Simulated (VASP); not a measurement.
A cell of SnS₂ (1T layered) near equilibrium:

```
SnS2
1.0
    1.83595    -3.17995     0.00000
    1.83595     3.17995     0.00000
    0.00000     0.00000     6.21858
Sn S
1 2
Direct
  0.00000   0.00000   0.00000
  0.33333   0.66667   0.23501
  0.66667   0.33333   0.76499
```

The numbers are results of r2SCAN meta-GGA, VASP's PBE PAW potentials (set 64) (plane waves; VASP), not measurements.

Unless said otherwise, spin-orbit coupling is left out, though it shifts the bands of the heavy elements here.

```json
[
 {"run": "as it is", "ΔE (meV/atom)": "0.0", "σxx": "0.11", "σyy": "0.11", "σzz": "0.06", "largest shear component, with its sign (GPa)": "0.00", "largest force (eV/Å)": "0.001", "gap (eV)": "1.94"},
 {"run": "after one change", "ΔE (meV/atom)": "5.8", "σxx": "3.10", "σyy": "0.96", "σzz": "0.61", "largest shear component, with its sign (GPa)": "0.03", "largest force (eV/Å)": "0.005", "gap (eV)": "1.81"}
]
```
Stress is in GPa, positive when the cell is compressed; gaps are those on the k-mesh, and 0.00 means metallic.

Q: What was changed between the two runs?
(A) atom 2 (S) moved by -0.075 Å along z
(B) atom 3 (S) moved by -0.200 Å along x
(C) biaxial strain of -2.0 % in the xz plane with the ions relaxed
(D) uniaxial strain of -1.0 % along z

A: C, biaxial strain of -2.0 % in the xz plane with the ions relaxed

The compound is SnS2 in the 1T layered structure.
